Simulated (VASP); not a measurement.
These are AM05 GGA, VASP's PBE PAW potentials (set 64) (plane waves; VASP) values and carry that method's errors.

VASP input:

File KPOINTS:
```
k-points along high-symmetry lines
15
Line-mode
Reciprocal
  0.000000   0.000000   0.000000 ! GAMMA
  0.500000   0.000000   0.500000 ! X

  0.500000   0.000000   0.500000 ! X
  0.625000   0.250000   0.625000 ! U

  0.375000   0.375000   0.750000 ! K
  0.000000   0.000000   0.000000 ! GAMMA

  0.000000   0.000000   0.000000 ! GAMMA
  0.500000   0.500000   0.500000 ! L

  0.500000   0.500000   0.500000 ! L
  0.500000   0.250000   0.750000 ! W

  0.500000   0.250000   0.750000 ! W
  0.500000   0.000000   0.500000 ! X
```

POSCAR:
```
SnTe
1
   -0.0000000000     3.1492200057     3.1492200057
    3.1492200057    -0.0000000000     3.1492200057
    3.1492200057     3.1492200057     0.0000000000
Sn Te
1 1
Direct
  0.0000000000   0.0000000000   0.0000000000
  0.5000000000   0.5000000000   0.5000000000
```

**INCAR**
```
! general
SYSTEM   =  SnTe
PREC     =  Accurate
ENCUT    =  520
LREAL    =  .FALSE.
LASPH    =  .TRUE.
ICHARG   =  11

! electronic loop
EDIFF    =  1E-7
NELM     =  100
ALGO     =  Normal
LMAXMIX  =  4

! smearing
ISMEAR   =  0
SIGMA    =  0.05

! functional
GGA      =  AM

! output
LWAVE    =  .FALSE.
LCHARG   =  .FALSE.
LORBIT   =  11
```

POTCAR, in this order: Sn_d Te (PBE.64 set). Program: vasp_std. Read from the step before: CHGCAR.

What will the output report for the number of irreducible k-points (NKPTS), largest plane-wave count, number of space-group operations, FFT grid (NGX, NGY, NGZ)?

The number of irreducible k-points (NKPTS) comes out as 90 and the largest plane-wave count is 1705. The number of space-group operations is 48 and the FFT grid (NGX, NGY, NGZ) comes out as 36 × 36 × 36.

The compound is SnTe in the rock salt structure, which distorts at low temperature. It was relaxed first.
